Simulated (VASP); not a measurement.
Consider the following.

```
CELL_PARAMETERS angstrom
      1.42489    -2.46797     0.00000
      1.42489     2.46797     0.00000
      0.00000     0.00000     4.54445
ATOMIC_POSITIONS crystal
  Ti 0.33333 0.66667 0.25000
  Ti 0.66667 0.33333 0.75000
```

Level of theory: LDA (Ceperley-Alder, Perdew-Zunger), VASP's LDA PAW potentials (set 64) (plane waves; VASP 6.6.1). Settings: 480 eV cut-off, 18×18×10 Γ-centred mesh, first-order Methfessel-Paxton smearing of 0.10 eV, potentials Ti_sv.

Each row applies one change to this cell, which was relaxed at other settings and keeps the small stress of the first row; at a fixed cut-off the stress holds a Pulay part, so it need not integrate to ΔE exactly. Stress is in GPa, positive when the cell is compressed.

| change | ΔE (meV/atom) | σxx | σyy | σzz | largest shear component, with its sign (GPa) | largest force (eV/Å) |
|---|---|---|---|---|---|---|
| none | 0.0 | 0.89 | 0.89 | 0.19 | 0.00 | 0.000 |
| atom 2 (Ti) moved by 0.020 Å along z | 0.3 | 0.90 | 0.90 | 0.22 | 0.00 | 0.066 |
| atom 2 (Ti) moved by -0.020 Å along z | 0.3 | 0.90 | 0.90 | 0.22 | 0.00 | 0.066 |
| atom 2 (Ti) moved by 0.040 Å along z | 1.3 | 0.95 | 0.95 | 0.30 | 0.00 | 0.148 |
| atom 2 (Ti) moved by -0.040 Å along z | 1.3 | 0.95 | 0.95 | 0.30 | 0.00 | 0.148 |
| atom 2 (Ti) moved by 0.070 Å along z | 4.6 | 1.13 | 1.13 | 0.54 | 0.00 | 0.296 |
| atom 2 (Ti) moved by -0.070 Å along z | 4.6 | 1.13 | 1.13 | 0.54 | 0.00 | 0.296 |
| atom 2 (Ti) moved by 0.100 Å along z | 10.3 | 1.32 | 1.32 | 0.88 | 0.00 | 0.468 |
| atom 2 (Ti) moved by -0.100 Å along z | 10.3 | 1.32 | 1.32 | 0.88 | 0.00 | 0.468 |
| atom 2 (Ti) moved by 0.140 Å along z | 22.1 | 1.68 | 1.68 | 1.81 | 0.00 | 0.714 |
| atom 2 (Ti) moved by -0.140 Å along z | 22.1 | 1.68 | 1.68 | 1.81 | 0.00 | 0.714 |
| atom 2 (Ti) moved by 0.180 Å along z | 39.0 | 2.14 | 2.14 | 3.08 | 0.00 | 0.989 |
| atom 2 (Ti) moved by -0.180 Å along z | 39.0 | 2.14 | 2.14 | 3.08 | 0.00 | 0.989 |

Failed runs are left out, and for metals the shear rows, which the mesh's noise covers.

The compound is Ti in the hcp structure.
